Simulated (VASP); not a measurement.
# Si30C32N (a cell with a defect) in VASP: single point with PBEsol

Aim: the single point of Si30C32N (a cell with a defect) with PBEsol.

Everything below comes from runs of VASP 6.6.1. Logs are shortened: lines on timing, memory, paths and dates and some standing lists are left out, and cuts for length are marked.

### Step 1. The cell of the first run

The cell holds a defect, 63 atoms: a = 8.714 Å, b = 8.714 Å, c = 8.714 Å, α = 90.00°, β = 90.00°, γ = 90.00°.

### Step 2. Single point, PBEsol

INCAR

```
SYSTEM = Si30C32N
PREC = Accurate
ENCUT = 520
EDIFF = 1E-6
ISMEAR = -1
SIGMA = 0.05
LREAL = Auto
LASPH = .True.
NELM = 120
ALGO = Normal
ISIF = 2
LWAVE = .False.
LCHARG = .False.
GGA = PS
NELECT = 252.0
ISYM = 0
NBANDS = 164
GGA_COMPAT = .False.
```

KPOINTS

```
Automatic mesh
0
Gamma
  1 1 1
  0.25 0.25 0.25
```

POSCAR

```
Si30C32N
1.0
    8.7137060000      0.0000000000      0.0000000000
    0.0000000000      8.7137060000      0.0000000000
    0.0000000000      0.0000000000      8.7137060000
Si C N
30 32 1
Direct
    0.9985770000      0.9984830000      0.0016470000
    0.9969750000      0.9968910000      0.5008030000
    0.0011810000      0.4995250000      0.0003480000
    0.0061700000      0.4960230000      0.5027950000
    0.4996090000      0.0011050000      0.0003450000
    0.4961140000      0.0060790000      0.5027920000
    0.5004100000      0.5003100000      0.9959220000
    0.2499510000      0.2498670000      0.9984750000
    0.2504510000      0.7469150000      0.0014990000
    0.2521420000      0.7501010000      0.5031810000
    0.7470300000      0.2503570000      0.0015170000
    0.7501710000      0.2520490000      0.5031520000
    0.7500780000      0.7499800000      0.9996260000
    0.7479340000      0.7478380000      0.4964250000
    0.2467780000      0.0060390000      0.2544940000
    0.2477940000      0.9956680000      0.7533100000
    0.2565180000      0.4986350000      0.2495080000
    0.2449180000      0.4968560000      0.7418770000
    0.7490460000      0.0015460000      0.2499270000
    0.7482300000      0.9982910000      0.7523550000
    0.7510300000      0.5031910000      0.2507130000
    0.7499860000      0.5006020000      0.7475130000
    0.0061300000      0.2466930000      0.2544890000
    0.9957330000      0.2477160000      0.7533030000
    0.0016400000      0.7489410000      0.2499260000
    0.9984050000      0.7481380000      0.7523570000
    0.4987270000      0.2564210000      0.2494880000
    0.4969770000      0.2448260000      0.7418730000
    0.5032970000      0.7509780000      0.2506760000
    0.5006780000      0.7499030000      0.7475260000
    0.1252170000      0.1251240000      0.1240400000
    0.1030010000      0.1029240000      0.6448470000
    0.1263210000      0.6222180000      0.1271520000
    0.1245340000      0.6270430000      0.6249480000
    0.6223240000      0.1262280000      0.1271350000
    0.6271480000      0.1244180000      0.6249460000
    0.6253600000      0.6252660000      0.1238660000
    0.6381290000      0.6380760000      0.6336710000
    0.3762340000      0.3761380000      0.1211130000
    0.3399190000      0.3397990000      0.6048710000
    0.3738860000      0.8790380000      0.1280160000
    0.3747090000      0.8774220000      0.6257450000
    0.8791200000      0.3738030000      0.1280210000
    0.8774900000      0.3746330000      0.6257320000
    0.8744370000      0.8743420000      0.1270290000
    0.8725170000      0.8724180000      0.6281480000
    0.3641330000      0.1484370000      0.3868550000
    0.3731660000      0.1248010000      0.8737680000
    0.3667250000      0.6364910000      0.3646310000
    0.3747210000      0.6211510000      0.8688690000
    0.8758670000      0.1249710000      0.3753290000
    0.8705570000      0.1232880000      0.8796160000
    0.8802640000      0.6225290000      0.3750430000
    0.8757880000      0.6231230000      0.8774680000
    0.1485420000      0.3640360000      0.3868590000
    0.1248710000      0.3730770000      0.8737670000
    0.1250580000      0.8757560000      0.3753330000
    0.1233840000      0.8704620000      0.8796200000
    0.6365280000      0.3666410000      0.3646480000
    0.6212380000      0.3746410000      0.8688470000
    0.6226170000      0.8801830000      0.3750410000
    0.6232110000      0.8756990000      0.8774780000
    0.2813420000      0.2812460000      0.4748290000
```

Potentials or basis: VASP PAW PBE potentials, release 64 (Si, C, N).

Run with:

```console
cat potpaw_PBE.64/Si/POTCAR potpaw_PBE.64/C/POTCAR potpaw_PBE.64/N/POTCAR > POTCAR
mpirun -np 1 vasp_std > vasp.out
```

OUTCAR:

```text
SYSTEM = Si30C32N
   PREC = Accurate
   ENCUT = 520
   EDIFF = 1E-6
   ISMEAR = -1
   LREAL = Auto
   LASPH = .True.
   NELM = 120
   ISIF = 2
   GGA = PS
   NELECT = 252.0
   ISYM = 0

 ion  position               nearest neighbor table
   1  0.999  0.998  0.002-  45 1.88  58 1.89  52 1.89  31 1.89  13 3.06  16 3.07  24 3.07  19 3.07
                            25 3.07  26 3.08  20 3.08  15 3.09  23 3.09   8 3.10  11 3.10   9 3.10
   2  0.997  0.997  0.501-  32 1.81  51 1.89  57 1.89  46 1.89  15 3.06  23 3.06  14 3.07  19 3.07
                            25 3.07  20 3.08  26 3.08  10 3.09  12 3.09  24 3.10  16 3.10
   3  0.001  0.500  0.000-  54 1.87  33 1.88  43 1.89  56 1.90  26 3.06   9 3.06   8 3.07  24 3.07
                            25 3.07  21 3.08  13 3.09  18 3.10  11 3.10  22 3.11  17 3.11  23 3.12
   4  0.006  0.496  0.503-  34 1.87  44 1.88  53 1.91  55 1.97  18 2.94  23 3.07  24 3.07  10 3.08
                            12 3.08  22 3.09  26 3.09  17 3.10  25 3.12  21 3.13  14 3.14
   5  0.500  0.001  0.000-  62 1.87  35 1.88  41 1.89  48 1.90  20 3.06  11 3.06   8 3.07  16 3.07
                            19 3.07  29 3.08  13 3.09  28 3.10   9 3.10  30 3.11  27 3.11  15 3.12
   6  0.496  0.006  0.503-  36 1.87  42 1.88  61 1.91  47 1.97  28 2.94  15 3.07  16 3.07  12 3.08
                            10 3.08  30 3.09  20 3.09  27 3.10  19 3.12  29 3.13  14 3.14
   7  0.500  0.500  0.996-  39 1.88  60 1.88  50 1.88  37 1.90   9 3.06  11 3.06  27 3.07  17 3.07
                            22 3.07  30 3.07  13 3.08   8 3.09  21 3.11  29 3.11  28 3.14  18 3.14
   8  0.250  0.250  0.998-  48 1.88  56 1.88  31 1.89  39 1.89   5 3.07   3 3.07  16 3.08  24 3.08
                            27 3.08  17 3.08  23 3.08  15 3.08   7 3.09   1 3.10  18 3.10  28 3.10
   9  0.250  0.747  0.001-  58 1.87  33 1.88  41 1.92  50 1.93  17 3.06   7 3.06   3 3.06  16 3.06
                            25 3.06  26 3.09  29 3.09   5 3.10   1 3.10  30 3.11  18 3.14
  10  0.252  0.750  0.503-  49 1.85  34 1.87  42 1.87  57 1.91  18 3.03  30 3.04  16 3.05   6 3.08
                             4 3.08   2 3.09  26 3.10  29 3.10  25 3.10  15 3.11  17 3.11
  11  0.747  0.250  0.002-  52 1.87  35 1.88  43 1.92  60 1.93  27 3.06   7 3.06   5 3.06  24 3.06
                            19 3.06  20 3.09  21 3.09   3 3.10   1 3.10  22 3.11  28 3.14
  12  0.750  0.252  0.503-  59 1.85  36 1.87  44 1.87  51 1.91  28 3.03  22 3.04  24 3.05   6 3.08
                             4 3.08   2 3.09  20 3.10  21 3.10  19 3.10  23 3.11  27 3.11
  13  0.750  0.750  1.000-  37 1.88  54 1.89  62 1.89  45 1.89  20 3.05  26 3.05   1 3.06  29 3.07
                            21 3.07   7 3.08  22 3.09  30 3.09   3 3.09   5 3.09  25 3.09  19 3.09
  14  0.748  0.748  0.496-  38 1.81  53 1.91  61 1.91  46 1.92  21 3.02  29 3.02   2 3.07  22 3.07
                            30 3.07  25 3.08  19 3.08  20 3.12  26 3.12   4 3.14   6 3.14
  15  0.247  0.006  0.254-  31 1.87  57 1.88  41 1.91  47 1.98  23 2.97   2 3.06   6 3.07   8 3.08
                             1 3.09  27 3.10  25 3.10  10 3.11   5 3.12
  16  0.248  0.996  0.753-  32 1.83  42 1.88  48 1.89  58 1.89  10 3.05  26 3.06   9 3.06   1 3.07
                            28 3.07  30 3.07   5 3.07   6 3.07   8 3.08   2 3.10  24 3.11
  17  0.257  0.499  0.250-  49 1.84  39 1.87  33 1.89  55 1.92  27 2.98   9 3.06   7 3.07  29 3.08
                             8 3.08  23 3.10   4 3.10   3 3.11  10 3.11  25 3.11
  18  0.245  0.497  0.742-  34 1.85  56 1.89  50 1.92  40 2.00   4 2.94  10 3.03  26 3.07  24 3.07
                             3 3.10   8 3.10  28 3.11  30 3.14   7 3.14   9 3.14
  19  0.749  0.002  0.250-  61 1.88  35 1.88  45 1.89  51 1.89  29 3.06  11 3.06   1 3.07   2 3.07
                             5 3.07  14 3.08  13 3.09  23 3.10  12 3.10  25 3.11  27 3.11   6 3.12
  20  0.748  0.998  0.752-  62 1.88  46 1.88  52 1.88  36 1.89  13 3.05  30 3.06   5 3.06  24 3.06
                            28 3.07   1 3.08   2 3.08  26 3.08  11 3.09   6 3.09  12 3.10  14 3.12
  21  0.751  0.503  0.251-  59 1.84  53 1.88  37 1.88  43 1.91  14 3.02  29 3.05  25 3.06  13 3.07
                            27 3.08   3 3.08  11 3.09  12 3.10   7 3.11   4 3.13
  22  0.750  0.501  0.748-  38 1.84  44 1.89  60 1.89  54 1.90  12 3.04  26 3.06   7 3.07  14 3.07
                            30 3.07  24 3.07   4 3.09  13 3.09   3 3.11  11 3.11  28 3.14
  23  0.006  0.247  0.254-  31 1.87  51 1.88  43 1.91  55 1.98  15 2.97   2 3.06   4 3.07   8 3.08
                             1 3.09  17 3.10  19 3.10  12 3.11   3 3.12
  24  0.996  0.248  0.753-  32 1.83  44 1.88  56 1.89  52 1.89  12 3.05  11 3.06  20 3.06   1 3.07
                            18 3.07  22 3.07   3 3.07   4 3.07   8 3.08   2 3.10  16 3.11
  25  0.002  0.749  0.250-  53 1.88  33 1.88  45 1.89  57 1.89  21 3.06   9 3.06   1 3.07   2 3.07
                             3 3.07  14 3.08  13 3.09  15 3.10  10 3.10  19 3.11  17 3.11   4 3.12
  26  0.998  0.748  0.752-  54 1.88  46 1.88  58 1.88  34 1.89  13 3.05  22 3.06   3 3.06  16 3.06
                            18 3.07   1 3.08   2 3.08  20 3.08   9 3.09   4 3.09  10 3.10  14 3.12
  27  0.499  0.256  0.249-  59 1.84  39 1.87  35 1.89  47 1.92  17 2.98  11 3.06   7 3.07  21 3.08
                             8 3.08  15 3.10   6 3.10   5 3.11  12 3.11  19 3.11
  28  0.497  0.245  0.742-  36 1.85  48 1.89  60 1.92  40 2.00   6 2.94  12 3.03  20 3.07  16 3.07
                             5 3.10   8 3.10  18 3.11  22 3.14   7 3.14  11 3.14
  29  0.503  0.751  0.251-  49 1.84  61 1.88  37 1.88  41 1.91  14 3.02  21 3.05  19 3.06  13 3.07
[... 225 lines left out ...]
 SYSTEM =  Si30C32N
   PREC   = accura    normal or accurate (medium, high low for compatibility)
   ISTART =      0    job   : 0-new  1-cont  2-samecut
   ICHARG =      2    charge: 1-file 2-atom 10-const
   ISPIN  =      1    spin polarized calculation?
   LNONCOLLINEAR =      F non collinear calculations
   LSORBIT =      F    spin-orbit coupling
   LASPH  =      T    aspherical Exc in radial PAW
   ENCUT  =  520.0 eV  38.22 Ry    6.18 a.u.  16.20 16.20 16.20*2*pi/ulx,y,z
   NELM   =    120;   NELMIN=  2; NELMDL= -5     # of ELM steps
   EDIFF  = 0.1E-05   stopping-criterion for ELM
   LREAL  =      T    real-space projection
   EDIFFG = 0.1E-04   stopping-criterion for IOM
   NSW    =      0    number of steps for IOM
   IBRION =     -1    ionic relax: 0-MD 1-quasi-New 2-CG
   NFREE  =      0    steps in history (QN), initial steepest desc. (CG)
   ISIF   =      2    stress and relaxation
   ISYM   =      0    0-nonsym 1-usesym 2-fastsym
   POTIM  = 0.5000    time-step for ionic-motion
   TEBEG  =    0.0;   TEEND  =   0.0 temperature during run
   PSTRESS=    0.0 pullay stress
   NELECT =     252.0000    total number of electrons
   NUPDOWN=      -1.0000    fix difference up-down
   EMIN   =  10.00;   EMAX   =-10.00  energy-range for DOS
   EFERMI =   0.00;   METHOD = LEGACY
   ISMEAR =    -1;   SIGMA  =   0.05  broadening in eV -4-tet -1-fermi 0-gaus
   EFERMI_NEDOS =   21; number of points for ismear=-14 and -15
   IALGO  =     38    algorithm
   IMIX   =      4    mixing-type and parameters
     AMIX     =   0.40;   BMIX     =  1.00
     AMIX_MAG =   1.60;   BMIX_MAG =  1.00
  volume/ion in A,a.u.               =      10.50        70.87
  Fermi-wavevector in a.u.,A,eV,Ry     =   1.186694  2.242527 19.160307  1.408243
  Thomas-Fermi vector in A             =   2.322861
   LORBIT       =      0    0 simple, 1 ext, 2 COOP (PROOUT), +10 PAW based schemes
   GGA     = PS    functional components
   LHFCALC =     F    Hartree Fock is set to
   AEXX    =    0.0000 exact exchange contribution
   IVDW    =     0    specifies the selected vdW correction
   LEPSILON=     F    determine dielectric tensor
   LRPA    =     F    only Hartree local field effects (RPA)
 non-spin polarized calculation
  energy-cutoff  :      520.00
  volume of cell :      661.62
 maximum number of plane-waves:     17779
 NGX is ok and might be reduce to    70
   NGX = 33   NGY = 33   NGZ = 33

 number of electron     251.9999993 magnetization

 Free energy of the ion-electron system (eV)
  ---------------------------------------------------
  ext. energy  EPLUGINS =         0.00000000
  ---------------------------------------------------
  free energy    TOTEN  =      -502.29992770 eV

  energy without entropy =     -502.26216663  energy(sigma->0) =     -502.28104717

 E-fermi :   8.0955     XC(G=0): -11.3568

 val. band max:        7.9787582485   @ k =  -0.2500  -0.2500   0.2500
 cond. band min:       8.2050621573   @ k =   0.2500  -0.2500   0.2500
 fundamental gap:      0.2263039088
 Fermi energy:         8.0955049596

 k-point     1 :       0.2500    0.2500    0.2500
  band No.  band energies     occupation
      1     -11.5937      2.00000
      2      -7.3724      2.00000
      3      -6.7110      2.00000
      4      -6.6681      2.00000
      5      -6.3998      2.00000
      6      -5.9556      2.00000
[... 553 lines left out ...]
    137      11.6758      0.00000
    138      11.8455      0.00000
 [bands above 138 left out]

------------------------ aborting loop because EDIFF is reached ----------------------------------------

  FORCE on cell =-STRESS in cart. coord.  units (eV):
  Direction    XX          YY          ZZ          XY          YZ          ZX
  --------------------------------------------------------------------------------------
  -------------------------------------------------------------------------------------
  Total      -15.7937581    -15.7864657    -16.4105916      6.7066661     -7.5799753     -7.5843659
  in kB      -38.2461176    -38.2284583    -39.7398398     16.2408427    -18.3556456    -18.3662779
  external PRESSURE =     -38.7381386 kB  Pullay stress =       0.0000000 kB

 VOLUME and BASIS-vectors are now :
 -----------------------------------------------------------------------------
  energy-cutoff  :      520.00
  volume of cell :      661.62
      direct lattice vectors                 reciprocal lattice vectors
     8.713706000  0.000000000  0.000000000     0.114761733  0.000000000  0.000000000
     0.000000000  8.713706000  0.000000000     0.000000000  0.114761733  0.000000000
     0.000000000  0.000000000  8.713706000     0.000000000  0.000000000  0.114761733

 POSITION                                       TOTAL-FORCE (eV/Angst)
 -----------------------------------------------------------------------------------
      8.70131      8.70049      0.01435         0.059601      0.059997      0.083402
      8.68735      8.68662      4.36385         0.005864      0.003989     -0.352285
      0.01029      4.35271      0.00303         0.054224     -0.247096      0.112942
      0.05376      4.32220      4.38121         0.037751      0.066027      0.027880
      4.35345      0.00963      0.00301        -0.246656      0.052794      0.112977
      4.32299      0.05297      4.38118         0.065284      0.037442      0.028899
[... 55 lines left out ...]
      5.43048      7.63058      7.64609         0.114446     -0.125029     -0.098061
      2.45153      2.45069      4.13752        -0.097283     -0.099593      0.035233
 -----------------------------------------------------------------------------------
    total drift:                                0.007964      0.003904     -0.012100

  FREE ENERGIE OF THE ION-ELECTRON SYSTEM (eV)
  ---------------------------------------------------
  free  energy   TOTEN  =      -502.2999277008 eV

  energy  without entropy=     -502.2621666340  energy(sigma->0) =     -502.28104717
```

Run time: 27 min. Hardware: 1 thread of Oxide Virtual Turin-like, shared host; peak memory 0.8 GiB.

Results:

```
Free energy   : -502.2999 eV
Largest force : 0.360 eV/Å
```

Forces in eV/Å, atoms in the order of the input:
```
Si   0.060  0.060  0.083
Si   0.006  0.004 -0.352
Si   0.054 -0.247  0.113
Si   0.038  0.066  0.028
Si  -0.247  0.053  0.113
Si   0.065  0.037  0.029
Si   0.031  0.032  0.134
Si   0.042  0.043  0.065
Si   0.128  0.112  0.082
Si   0.006  0.034 -0.352
Si   0.109  0.130  0.077
Si   0.035  0.006 -0.348
Si   0.000  0.001  0.165
Si   0.218  0.221 -0.183
Si  -0.042 -0.041  0.042
Si   0.131  0.028  0.070
Si   0.188  0.091  0.122
Si  -0.003 -0.071 -0.033
Si   0.148  0.094  0.108
Si   0.042  0.106 -0.073
Si  -0.012 -0.251  0.007
Si   0.101 -0.308  0.067
Si  -0.039 -0.043  0.041
Si   0.029  0.131  0.070
Si   0.093  0.149  0.109
Si   0.104  0.041 -0.074
Si   0.090  0.187  0.124
Si  -0.073 -0.005 -0.033
Si  -0.254 -0.016  0.011
Si  -0.310  0.104  0.068
C   -0.003 -0.001 -0.059
C    0.026  0.025  0.007
C   -0.104 -0.026 -0.091
C   -0.095 -0.022  0.042
C   -0.026 -0.104 -0.087
C   -0.023 -0.092  0.041
C   -0.003 -0.002 -0.105
C   -0.102 -0.108  0.000
C   -0.074 -0.073 -0.048
C    0.065  0.069  0.320
C    0.122 -0.036 -0.075
C   -0.012 -0.062  0.040
C   -0.036  0.122 -0.073
C   -0.061 -0.014  0.040
C   -0.046 -0.048 -0.063
C   -0.065 -0.067  0.049
C   -0.046 -0.037 -0.069
C    0.044 -0.016 -0.090
C    0.020  0.049  0.098
C   -0.022 -0.043 -0.059
C   -0.025 -0.017  0.142
C    0.008 -0.059 -0.041
C   -0.046 -0.013 -0.013
C   -0.124  0.115 -0.098
C   -0.038 -0.045 -0.069
C   -0.016  0.043 -0.088
C   -0.020 -0.019  0.145
C   -0.058  0.010 -0.043
C    0.051  0.018  0.098
C   -0.039 -0.023 -0.056
C   -0.010 -0.048 -0.013
C    0.114 -0.125 -0.098
N   -0.097 -0.100  0.035
```

Caveat: the cell carries a net charge on a neutralising background, which shifts energy and pressure; the cell is charged against a uniform background, so pressure and absolute levels hang on convention; the PAW data sets were made with another functional, which shifts forces and pressure a little.
